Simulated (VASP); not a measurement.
# CrN₂: magnetic anisotropy, by functional

CrN₂, Pnnm (no. 58), 6 atoms in the cell.

| Functional | Largest energy difference between the axes (meV per magnetic atom) | Spin moment (muB per cell) |
|---|---|---|
| PBE | 0.05 | 0.00 |
| PBEsol | 0.05 | 0.00 |

Limits: Only antiparallel moments were run, and another order may be the real one; the mesh and smearing weren't varied, so small differences aren't settled; the dipole interaction of the moments (shape anisotropy) isn't included; these are results with U (6 eV on Cr d).

## Input of the first row

INCAR.step1:
```
SYSTEM = CrN2
PREC = Accurate ; ENCUT = 450
EDIFF = 1E-8 ; NELM = 200
ALGO = Normal ; ISMEAR = 0
SIGMA = 0.05 ; LREAL = .False.
LASPH = .True. ; LMAXMIX = 4
LORBIT = 11 ; LWAVE = .False.
LCHARG = .True. ; GGA = PE
GGA_COMPAT = .False. ; ISYM = 2
LDAU = .True. ; LDAUTYPE = 2
LDAUL = 2 -1 ; LDAUU = 6 0
LDAUJ = 0 0 ; LDAUPRINT = 1
ISPIN = 2 ; MAGMOM = 4 -4 0 0 0 0
NBANDS = 34
```

INCAR.step2, as INCAR.step1 but for:
```
- LCHARG = .True.
- ISPIN = 2
- MAGMOM = 4 -4 0 0 0 0
- NBANDS = 34
+ LCHARG = .False.
+ LSORBIT = .True.
+ LORBMOM = .True.
+ MAGMOM = 0 0 4 0 0 -4 0 0 0 0 0 0 0 0 0 0 0 0
+ SAXIS = 0 0 1
+ ICHARG = 11
+ NBANDS = 68
```

INCAR.step3, as INCAR.step2 but for:
```
- SAXIS = 0 0 1
+ SAXIS = 1 0 0
```

INCAR.step4 changes the same tag again: SAXIS = 0 1 0.

KPOINTS:
```
k-points
0
Gamma
  6 5 9
```

POSCAR:
```
CrN2
1.0
    3.9017860000      0.0000000000      0.0000000000
    0.0000000000      4.8095120000      0.0000000000
    0.0000000000      0.0000000000      2.7841700000
Cr N
2 4
Direct
    0.0000000000      0.0000000000      0.0000000000
    0.5000000000      0.5000000000      0.5000000000
    0.8661700000      0.5887750000      0.0000000000
    0.1338300000      0.4112250000      0.0000000000
    0.3661700000      0.9112250000      0.5000000000
    0.6338300000      0.0887750000      0.5000000000
```

Commands (each step's output is kept before the next begins):
```
cat potpaw_PBE.64/Cr_pv/POTCAR potpaw_PBE.64/N/POTCAR > POTCAR
cp INCAR.step1 INCAR
mpirun -np 4 vasp_std > vasp.out
cp INCAR.step2 INCAR
mpirun -np 4 vasp_ncl > vasp.out
cp INCAR.step3 INCAR
mpirun -np 4 vasp_ncl > vasp.out
cp INCAR.step4 INCAR
mpirun -np 4 vasp_ncl > vasp.out
```

Changes of the last row against the first:
```
(all steps)
- GGA = PE
+ GGA = PS
```

VASP 6.6.1 took 550 s on 4 cores (Intel Xeon Platinum 8259CL @ 2.50GHz (Skylake/Cascade Lake)), a shared host.
